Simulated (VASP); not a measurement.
VASP runs on FePt (L1_0) share one base input (PBE GGA, plane waves, VASP's PBE PAW potentials (set 64)) and change the settings named in each case.

File KPOINTS:
```
Regular mesh
0
gamma
 12 12 9
0 0 0
```

**POSCAR**
```
FePt
1.0
  2.7744000000   0.0000000000   0.0000000000
  0.0000000000   2.7744000000   0.0000000000
  0.0000000000   0.0000000000   3.7842000000
Fe Pt
1 1
Direct
  0.0000000000   0.0000000000   0.0000000000
  0.5000000000   0.5000000000   0.5000000000
```

INCAR:
```
# general
SYSTEM  = FePt
PREC    = Accurate
ENCUT   = 400   # plane-wave cut-off (eV)
LREAL   = .FALSE.   # projection in real space or not
LASPH   = .TRUE.   # aspherical one-centre terms

# electronic loop
EDIFF   = 1E-6
NELM    = 100   # most electronic steps
ALGO    = Normal   # blocked Davidson
LMAXMIX = 6   # l cut-off of mixed one-centre charges

# smearing
ISMEAR  = 1
SIGMA   = 0.1   # width (eV)

# functional
GGA     = PE

# spin
ISPIN   = 2   # spin-polarised
MAGMOM  = 3.0 0.0

# ions
ISIF    = 2

# output
LWAVE   = .FALSE.
LCHARG  = .FALSE.
LORBIT  = 10
```

POTCAR, in this order: Fe Pt (PBE.64 set). Program: vasp_std.

```
change                                                                              E(σ→0) (eV/atom)  pressure (GPa)  moment (μB)    −TS (eV)
----------------------------------------------------------------------------------  ----------------  --------------  -----------  ----------
base run                                                                                     -7.3880           -7.59         3.37     -0.0006
LDAU = .TRUE., LDAUJ = 0 0, LDAUL = 2 -1, LDAUTYPE = 2, LDAUU = 1.0 0                        -7.0458           -5.23         3.52      0.0005
LDAU = .TRUE., LDAUJ = 0 0, LDAUL = 2 -1, LDAUTYPE = 2, LDAUU = 2.0 0                        -6.7304      (withheld)   (withheld)      0.0006
LDAU = .TRUE., LDAUJ = 0 0, LDAUL = 2 -1, LDAUTYPE = 2, LDAUU = 3.0 0                        -6.4426           -1.29         3.61      0.0000
LDAU = .TRUE., LDAUJ = 0 0, LDAUL = 2 -1, LDAUTYPE = 2, LDAUU = 4.0 0                        -6.2109            3.81         3.62      0.0000
LDAU = .TRUE., LDAUJ = 0 0, LDAUL = 2 -1, LDAUTYPE = 2, LDAUU = 5.0 0                        -5.8725            0.64         3.92      0.0003
LDAU = .TRUE., LDAUJ = 0 0, LDAUL = 2 -1, LDAUTYPE = 2, LDAUU = 6.0 0                        -5.6288            1.29         3.96     -0.0006
LDAU = .TRUE., LDAUJ = 0 0, LDAUL = 2 -1, LDAUTYPE = 2, LDAUU = 8.0 0                        -5.1851            2.34         4.03     -0.0004
LDAU = .TRUE., LDAUJ = 0 0, LDAUL = 2 -1, LDAUTYPE = 2, LDAUU = 5.0 0, LMAXMIX = 2           -6.0430            7.09         3.71     -0.0003
```

Problem. Fill in the missing entries.

Solution. 
- LDAU = .TRUE., LDAUJ = 0 0, LDAUL = 2 -1, LDAUTYPE = 2, LDAUU = 2.0 0, pressure (GPa): -3.72
- LDAU = .TRUE., LDAUJ = 0 0, LDAUL = 2 -1, LDAUTYPE = 2, LDAUU = 2.0 0, moment (μB): 3.58

Energies of different potentials or functionals have different zeros. Unless said otherwise, spin-orbit coupling is left out, though it shifts the bands of the heavy elements here.

Left out are runs that ran out of time, are held back, or changed the cell or the kind of run, fixed moments of cells without a moment, rows past the twelfth, gaps on odd meshes, pressures of charged cells and columns that move by less than the noise.

The compound is FePt in the L1_0 structure. The cell was not relaxed at this level. The spin order is the one that the start imposed; others were not tried in this run. With U, the runs fall into different electronic states: at U = 5 eV the run with LMAXMIX = 6 ended in a higher state than the one with LMAXMIX = 2 (-5.8725 against -6.0430 eV/atom), and the runs at 6 and 8 eV also lie too high for the ground state. Their jumps in pressure and moment come from the change of state, not from U or LMAXMIX alone.
